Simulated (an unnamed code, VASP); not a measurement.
**SnPtSeS3 (1T-PtSSe under 1T-SnS2, AC) in two plane-wave programs**

Aim: how closely do two programs agree when they are given the same cell, functional and k mesh? Of the first pair: The structure shown is the start of the unnamed-code relaxation below; VASP solves that cell, so the two are compared at the walk's first step.

Program: the unnamed code. Level of theory: plane waves, with VASP 6.6.1 beside it; PBE with D3(BJ). Results are calculated unless marked as measured.

### 1. The starting structure

The cell holds 6 atoms: 1 Se, 1 Pt, 3 S and 1 Sn. Its edges and angles: a = 3.680 Å, b = 3.680 Å, c = 44.838 Å, α = 90.0°, β = 90.0°, γ = 120.0°. Vacuum lies along c.

### 2. The unnamed code: relaxation, PBE with D3(BJ)

The unnamed code runs on its default PAW (the set named soft_2) files.

The two programs are compared at the cell with which this relaxation starts, whose forces are those of its first step.

input.yaml

```yaml
crystal:
  lattice:
    - [3.68, 0.0, 0.0]
    - [-1.84, 3.1869734859, 0.0]
    - [0.0, 0.0, 44.83757449]
  atoms:
    - { symbol: Se, position: [0.6666666667, 0.3333333333, 0.4226365992] }
    - { symbol: Pt, position: [0.0, 0.0, 0.4500239071] }
    - { symbol: S, position: [0.3333333333, 0.6666666667, 0.4699720689] }
    - { symbol: S, position: [0.3333333333, 0.6666666667, 0.5368802376] }
    - { symbol: Sn, position: [0.6666666667, 0.3333333333, 0.5571218192] }
    - { symbol: S, position: [0.0, 0.0, 0.5773634008] }
  periodic: [true, true, false]
kpoints:
  mp_grid: { grid: [12, 12, 1] }
hamiltonian:
  xc: pbe
  dispersion: d3bj
scf:
  occupations: { method: fermi_dirac, width: 0.05 }
  convergence: { dr2_threshold: 1.0e-09 }
relax:
  f_tol: 0.004
  max_steps: 90
  cell: {}
output:
  write_potential: true
  write_density: true
  volumetric_format: npy
```

The run is started by

```
dft run input.yaml --threads 2 --pin off --max-ram 3072MiB --backend cpu --events-out ev --progress --plain --runs-dir out
```

Numbers of over 12 decimals in the logs are rounded to 6 here.

Log:

```text
Warning: relax.cell: scf.convergence.dr2_threshold = 1e-9 eV is looser than the 2.0914563925e-10 eV advised for a relaxation that steers and ends on the stress (1e-10 eV for each atom of the cell: 6, times the square of relax.cell.stress_2d_tol = 0.05 N/m over 16.9 Å (the atoms' height at the walk's start and 5 Å past either face), 2.952e-2 GPa, over a crystal's default 0.05). What an SCF threshold leaves in a stress goes as its square root, and in the free energy as the threshold itself, and one threshold admits the most on a small cell: [figures from the program's tests cut] Set scf.convergence.dr2_threshold to 2.0914563925e-10 eV or tighter. [rest of the remark cut]
Engine: dft, aarch64-unknown-linux-gnu
Pseudopotentials: kind: paw
Pseudopotential: Se, paw, valence charge 16, recommended cutoff 420 eV (normal), Se.paw
Pseudopotential: Pt, paw, valence charge 18, recommended cutoff 420 eV (normal), Pt.paw
Pseudopotential: S, paw, valence charge 6, recommended cutoff 420 eV (normal), S.paw
Pseudopotential: Sn, paw, valence charge 14, recommended cutoff 420 eV (normal), Sn.paw
Functional definition: PBE
  parameter kappa = 0.804
  parameter beta = 0.066725
  exchange = pbe_x(kappa = kappa, mu = beta*pi^2/3)
  correlation = pbe_c(beta = beta)
Crystal: 6 atoms, lattice volume = 525.858 Å³
Basis set: ecut = 420 eV, 10301 PW (Γ), exchange–correlation on 50×50×600 points (8 copies of the dense FFT grid, shifted against one another)
Bands: 40, of which v1, the nominal top of the filled ones, is band 33 counted from 1 (32 counted from 0)
Symmetry: 6 space group operations
Space group: P3m1 (ITA 156), of the structure as read, at distance tolerance 8.1e-5 Å
k-points: 19 of 144 (time reversal used)
Non-local potential: Se, projectors of the file, l = 0: 2, l = 1: 2, l = 2: 3, l = 3: 1
Non-local potential: Pt, projectors of the file, l = 0: 3, l = 1: 2, l = 2: 2, l = 3: 1
Non-local potential: S, projectors of the file, l = 0: 2, l = 1: 2, l = 2: 2
Non-local potential: Sn, projectors of the file, l = 0: 2, l = 1: 2, l = 2: 2, l = 3: 2
PAW form: soft (Blöchl's): semilocal exchange-correlation on the pseudo side does not see the compensation charge
PAW one-centre angular grid: Se, 590 points (default); XC on 64 Gauss nodes
PAW one-centre angular grid: Pt, 590 points (default); XC on 64 Gauss nodes
PAW one-centre angular grid: S, 110 points (default); XC on 64 Gauss nodes
PAW one-centre angular grid: Sn, 590 points (default); XC on 64 Gauss nodes
Initial density: superposition of atomic densities (neutral atoms: chi_scale 0, normalization atom), corrected by the library's trained network
Initial wavefunctions: pseudopotential atomic-orbital guess
Functional: x = pbe(κ = 0.804, μ = 0.219515), c = pbe(β = 0.066725)
SCF iter   1: F=—  HF=-26722.087053 eV  |F-HF|=—  |Δ(HF+E_count)|=         —  Δρ=2.58e-3  dr2=6.71e-2  ethr=1.77e-3  ⟨swp⟩=20.9  Hψ=6425  notcnv=0
preconditioner: auto → Resta (q_TF=auto, 1.931 Å⁻¹)  ε∞=1.7  [insulator: Δε(μ)=0.691 eV  Ē_g=13.299 eV  σ=0.050 eV  W_gap=1.00  n_scr=26 (ndim 8)  ℏωp=11.2 eV  f_vac=0.761  D(μ)=0.01/eV (n_scr^D=0)  ε∞_Penn≈1.7  vacuum switching on, ρ_ref=1.3e-2 e/Å³]
SCF iter   2: F=—  HF=-26722.084165 eV  |F-HF|=—  |Δ(HF+E_count)|=   2.89e-3  Δρ=1.81e-3  dr2=1.19e-1  ethr=1.02e-4  ⟨swp⟩=4.1  Hψ=1926  notcnv=0  defer=28
SCF iter   3: F=—  HF=-26722.077516 eV  |F-HF|=—  |Δ(HF+E_count)|=   6.65e-3  Δρ=1.18e-3  dr2=5.15e-2  ethr=1.02e-4  ⟨swp⟩=4.5  Hψ=1494  notcnv=0  defer=30
SCF iter   4: F=—  HF=-26722.073631 eV  |F-HF|=—  |Δ(HF+E_count)|=   3.89e-3  Δρ=6.13e-4  dr2=8.08e-3  ethr=7.80e-5  ⟨swp⟩=2.2  Hψ=1104  notcnv=0  defer=27
SCF iter   5: F=—  HF=-26722.073028 eV  |F-HF|=—  |Δ(HF+E_count)|=   6.03e-4  Δρ=2.19e-4  dr2=3.97e-4  ethr=1.22e-5  ⟨swp⟩=2.8  Hψ=1153  notcnv=0  defer=27
SCF iter   6: F=—  HF=-26722.073167 eV  |F-HF|=—  |Δ(HF+E_count)|=   1.40e-4  Δρ=8.27e-5  dr2=7.79e-5  ethr=6.01e-7  ⟨swp⟩=3.5  Hψ=1517  notcnv=0  defer=28
SCF iter   7: F=—  HF=-26722.073185 eV  |F-HF|=—  |Δ(HF+E_count)|=   1.79e-5  Δρ=3.52e-5  dr2=8.89e-6  ethr=1.18e-7  ⟨swp⟩=3.2  Hψ=1427  notcnv=0  defer=28
SCF iter   8: F=—  HF=-26722.073182 eV  |F-HF|=—  |Δ(HF+E_count)|=   3.32e-6  Δρ=1.27e-5  dr2=8.43e-7  ethr=1.35e-8  ⟨swp⟩=3.8  Hψ=1760  notcnv=0  defer=28
SCF iter   9: F=—  HF=-26722.073137 eV  |F-HF|=—  |Δ(HF+E_count)|=   4.51e-5  Δρ=4.37e-6  dr2=1.22e-7  ethr=1.28e-9  ⟨swp⟩=3.4  Hψ=1414  notcnv=0  defer=29
[...]
SCF iter   8: F=-26726.433211 eV  HF=-26726.433211 eV  |F-HF|=2.36e-10  |Δ(HF+E_count)|=  4.55e-10  Δρ=2.59e-7  dr2=3.18e-10  ethr=1.52e-12  ⟨swp⟩=9.7  Hψ=6477  notcnv=0
SCF 12 converged in 8 iterations: F = -26726.433211 eV  dr2 = 3.18e-10
relax step  12: F+E_penalty+E_count = -26726.43321110 eV  Δ(F+E_penalty+E_count) = -2.667e-5 eV  max|allowed force component| = 3.550e-3 eV/Å  Δτ_max = 0.0017 Å  P = +0.017 N/m  Ω = 514.708 Å³  energy of the carried Pulay correction = +1.932e-5 eV  fix = [c, alpha, beta]  reactions: c +0.000 N/m  (8 SCF iters, accepted)
iter 1 solved again at ethr=3.79e-7 eV; its pass at ethr=3.10e-3 eV (dr2=2.50e-4 eV) is discarded
SCF iter   1: F=—  HF=-26726.433255 eV  |F-HF|=—  |Δ(HF+E_count)|=         —  Δρ=1.34e-6  dr2=4.03e-9  ethr=3.79e-7  ⟨swp⟩=5.6  Hψ=8680  notcnv=0
eigensolver tolerance schedule: the retry pair's looser diagonalisation over-reported the residual by 62057.02 of it (diagonalisation noise at an unbounded share of the residual, at the tolerance the schedule requests for it); recorded, not acted on — ethr = c·dr2/N_el stays at c = 1.0e-1
preconditioner: auto → Resta (q_TF=auto, 1.937 Å⁻¹)  ε∞=1.8  [insulator: Δε(μ)=1.003 eV  Ē_g=12.431 eV  σ=0.050 eV  W_gap=1.00  n_scr=26 (ndim 8)  ℏωp=11.3 eV  f_vac=0.720  D(μ)=0.00/eV (n_scr^D=0)  ε∞_Penn≈1.8  vacuum switching on, ρ_ref=1.1e-2 e/Å³]
SCF iter   2: F=—  HF=-26726.433186 eV  |F-HF|=—  |Δ(HF+E_count)|=   6.91e-5  Δρ=9.27e-7  dr2=5.22e-9  ethr=6.10e-12  ⟨swp⟩=7.0  Hψ=3593  notcnv=0
SCF iter   3: F=—  HF=-26726.433186 eV  |F-HF|=—  |Δ(HF+E_count)|=  2.26e-10  Δρ=6.32e-7  dr2=2.41e-9  ethr=6.10e-12  ⟨swp⟩=2.3  Hψ=975  notcnv=0
SCF iter   4: F=-26726.433186 eV  HF=-26726.433186 eV  |F-HF|=4.00e-10  |Δ(HF+E_count)|=    0.00e0  Δρ=5.16e-7  dr2=8.91e-10  ethr=1.52e-12  ⟨swp⟩=15.4  Hψ=6603  notcnv=0
SCF 13 converged in 4 iterations: F = -26726.433186 eV  dr2 = 8.91e-10
relax step  13: F+E_penalty+E_count = -26726.43318604 eV  Δ(F+E_penalty+E_count) = +2.506e-5 eV  max|allowed force component| = 3.557e-3 eV/Å  Δτ_max = 0.0000 Å  P = +0.017 N/m  Ω = 514.708 Å³  fix = [c, alpha, beta]  reactions: c +0.000 N/m  stress off target by 1.69e-2 N/m on what of the cell is left free  SCF on the basis re-selected at this cell (its energy is not comparable with the rows above)  (4 SCF iters)
basis re-selected at this cell: Δ(F+E_penalty+E_count) = +2.506e-5 eV, ΔP = +0.000 N/m vs the last step (what re-selecting the basis moved, of the pressure what is left beyond the Pulay correction that the steps carried, after the strain that the cell walked since its last selection, with what the two solves' SCF thresholds leave and, on support functions, any second-order correction that the steps lacked; it is no m [...]
WARN: The output density's exchange-correlation potential varies sharply where the density is thin. Do not read a vacuum level from v_tot or v_xc, or from such a field of the output density. On a cell that repeats whose density bears no net charge and no dipole along the vacuum's axis use v_es (v_loc + v_h of the components); under efield.dipole_correction with no amplitude use v_es + v_field, which holds any externa [...]
SCF converged after 4 iterations
Free energy (F): -26726.433186 eV
Harris-Foulkes:  -26726.433186 eV  (|F-HF|=4.00e-10)
Internal energy: -26726.433179 eV  (E = F + TS)
E sigma→0 (E₀):  -26726.433183 eV
Entropy (-TS):   -0.000007 eV (-0.001 meV/atom)
Fermi energy:    -5.297638 eV
--- Per-component energies (eV) ---
  E_band       = -1779.264002
  E_kinetic    = 1261.773743
  E_local      = -260821.079278  (includes V_loc(G=0)·N_el)
  E_nonlocal   = -340.883209
  E_hartree    = 129663.785236
  E_xc         = -1037.286962
  E_vxc        = -756.475589  (∫ρ·V_xc dr)
  E_paw        = -17308.991648  (= ΣΔE_a)
  E_vpaw       = -450.170192  (= ΣTr[D̂ρ^β])
  E_aug_tail   = -0.000399  (compensation charges beyond the density's cutoff)
  E_ewald      = 121858.003742
  E_disp       = -1.754403  (pairwise vdW)
  E_smearing   = -0.000007  (= −TS)
  E_closure    = 0.000000  (closes the sum)
  Σ components = -26726.433186   (vs F -26726.433186, Δ=0.00e0)
--- Forces (eV/Å), atoms counted from 1 ---
  atom   1  Se     0.00000000    -0.00000000    -0.00355740
  atom   2  Pt     0.00000000     0.00000000     0.00347775
  atom   3  S     -0.00000000     0.00000000    -0.00029979
  atom   4  S      0.00000000     0.00000000     0.00261219
  atom   5  Sn    -0.00000000     0.00000000     0.00019468
  atom   6  S      0.00000000    -0.00000000    -0.00242960
  max |Σ_I F_I| component: 2.18e-6 eV/Å
--- 2D stress c σ (N/m, compression-positive) ---
        0.016915      -0.000000      -0.000000
       -0.000000       0.016915      -0.000000
       -0.000000      -0.000000       0.000000
  P = ½ c Tr σ = 0.0169 N/m
--- Band table (eV; the first three rows and the last of 19) ---
  k-point 0: bands = [... 29 lower, -6.4716, -6.3683, -6.1003, -6.1003, -3.8322, -2.8812, -2.8812, -2.4867, ... 3 higher]
  k-point 1: bands = [... 29 lower, -6.4339, -6.4091, -6.0794, -5.9439, -3.5491, -3.3468, -2.9978, -2.0800, ... 3 higher]
  k-point 2: bands = [... 29 lower, -6.4013, -6.3592, -6.1095, -5.8535, -4.1381, -3.3741, -3.2127, -1.6269, ... 3 higher]
  k-point 18: bands = [... 29 lower, -7.2154, -7.1104, -6.9669, -6.5896, -4.2619, -3.9039, -3.6556, -0.4311, ... 3 higher]
  the weakly bound empty levels are not read free of the cell's end (no_gap_told)
--- Relaxed structure (11 steps of the walk, 10 accepted, 2 SCFs on fresh bases) ---
  F+E_penalty+E_count = -26726.43318604 eV   max|allowed force component| = 3.557e-3 eV/Å   (the final SCF, on the basis selected at the relaxed cell)
  cell:  # Å, volume = 514.7079 Å³
    - [3.640777, 0.0, 0]
    - [-1.820388, 3.153005, 0]
    - [0, 0, 44.83757449]
  atoms:
    - { symbol: Se, position: [0.666667, 0.333333, 0.403462] }
    - { symbol: Pt, position: [0, 0, 0.433387] }
    - { symbol: S, position: [0.333333, 0.666667, 0.460259] }
    - { symbol: S, position: [0.333333, 0.666667, 0.539008] }
    - { symbol: Sn, position: [0.666667, 0.333333, 0.572298] }
    - { symbol: S, position: [0, 0, 0.605584] }
```

It took 9.2 min on 2 threads of Arm Neoverse N1, shared host; peak memory 0.93 GiB.

### 3. VASP: single point, PBE with D3(BJ), start cell, pair 1

The same cell, functional, mesh and smearing now go to VASP, with its own data sets.

Lines of VASP's logs that name or quote its potential files are left out.

INCAR

```
SYSTEM = SnPtSeS3
PREC = Accurate
ENCUT = 400
EDIFF = 1E-06
NELM = 120
ISMEAR = -1
SIGMA = 0.05
LREAL = .FALSE.
ALGO = Normal
GGA = PE
IVDW = 12
NBANDS = 30
LASPH = .TRUE.
LORBIT = 11
LWAVE = .FALSE.
LCHARG = .FALSE.
ISIF = 2
LDIPOL = .TRUE.
IDIPOL = 3
DIPOL = 0.5 0.5 0.502
LVHAR = .TRUE.
GGA_COMPAT = .FALSE.
EFERMI = MIDGAP
NELMDL = -8
KPAR = 2
```

POSCAR

```
SnPtSeS3
1.0
    3.6800000000      0.0000000000      0.0000000000
   -1.8400000000      3.1869730000      0.0000000000
    0.0000000000      0.0000000000     44.8375740000
Se Pt S Sn
1 1 3 1
Direct
    0.6666666144      0.3333332287      0.4226366038
    0.9999999477      0.9999998954      0.4500239018
    0.3333332811      0.6666665620      0.4699720819
    0.3333332811      0.6666665620      0.5368802514
    0.9999999477      0.9999998954      0.5773633962
    0.6666666144      0.3333332287      0.5571218238
```

KPOINTS

```
Automatic mesh
0
Gamma
12 12 1
0 0 0
```

Potentials, in the order of the species: Se, Pt, S and Sn_d (PBE family, release 64).

The run is started by

```
mpirun -np 2 vasp_std
```

Log:

```text
[banner, memory and clock lines left out]
running    2 mpi-ranks, on    1 nodes
 distrk:  each k-point on    1 cores,    2 groups
 distr:  one band on    1 cores,    1 groups

 POSCAR found type information on POSCAR SePtS Sn
 POSCAR found :  4 types and       6 ions
 LDA part: xc-table for (Slater+PW92), standard interpolation
 POSCAR, INCAR and KPOINTS ok, starting setup
 FFT: planning ... GRIDC
 FFT: planning ... GRID_SOFT
 FFT: planning ... GRID
 WAVECAR not read
 entering main loop
       N       E                     dE             d eps       ncg     rms          rms(c)
DAV:   1     0.392435483836E+03    0.39244E+03   -0.16284E+04  1324   0.102E+03
DAV:   2     0.273314196672E+02   -0.36510E+03   -0.35293E+03  1624   0.240E+02
DAV:   3    -0.237884435822E+02   -0.51120E+02   -0.50338E+02  1510   0.110E+02
DAV:   4    -0.254477378221E+02   -0.16593E+01   -0.16266E+01  1508   0.231E+01
DAV:   5    -0.255024763448E+02   -0.54739E-01   -0.54632E-01  1610   0.371E+00
DAV:   6    -0.255039729891E+02   -0.14966E-02   -0.14963E-02  1644   0.619E-01
DAV:   7    -0.255040132338E+02   -0.40245E-04   -0.40241E-04  1666   0.860E-02
DAV:   8    -0.255040143695E+02   -0.11357E-05   -0.11353E-05  1514   0.127E-02    0.243E+01
DAV:   9    -0.236469198861E+02    0.18571E+01   -0.71780E+00  1332   0.248E+01    0.164E+01
DAV:  10    -0.235881915726E+02    0.58728E-01   -0.38862E+00  1308   0.149E+01    0.571E+00
DAV:  11    -0.233920778788E+02    0.19611E+00   -0.52383E-01  1364   0.659E+00    0.152E+00
DAV:  12    -0.233812676919E+02    0.10810E-01   -0.10873E-01  1390   0.235E+00    0.677E-01
DAV:  13    -0.233787652147E+02    0.25025E-02   -0.22814E-02  1410   0.111E+00    0.349E-01
DAV:  14    -0.233789663362E+02   -0.20112E-03   -0.21914E-03  1456   0.451E-01    0.131E-01
[...]
DAV:  21    -0.233792936958E+02   -0.71657E-04   -0.55611E-06  1154   0.736E-03    0.334E-03
DAV:  22    -0.233793209552E+02   -0.27259E-04   -0.11479E-06  1054   0.362E-03    0.164E-03
DAV:  23    -0.233793329877E+02   -0.12032E-04   -0.39351E-07   930   0.199E-03    0.890E-04
DAV:  24    -0.233793434767E+02   -0.10489E-04   -0.19478E-07   888   0.246E-03    0.906E-04
DAV:  25    -0.233793475255E+02   -0.40488E-05   -0.73641E-08   900   0.135E-03    0.574E-04
DAV:  26    -0.233793503593E+02   -0.28338E-05   -0.52431E-08   870   0.873E-04    0.367E-04
DAV:  27    -0.233793520819E+02   -0.17226E-05   -0.41765E-08   864   0.703E-04    0.111E-04
DAV:  28    -0.233793528212E+02   -0.73921E-06   -0.22140E-08   876   0.545E-04
   1 F= -.25391852E+02 E0= -.25391796E+02  d E =-.111815E-03
```

(Continued in part 2 of 2.)

[Lines on the potential files, build, host, timing and source positions are cut from VASP's logs without a mark.]

[Logs are printed without paths, hosts, clocks, repeated set-up lines and the standing remarks that a program may print on its own settings, such as how far it seeks lower states.]

[Hosts, paths, dates, database ids (printed as entryN), source tags and the programs' standing remarks are cut or masked in the printed files.]

[VASP runs that did not converge can be left out without a line of their own.]
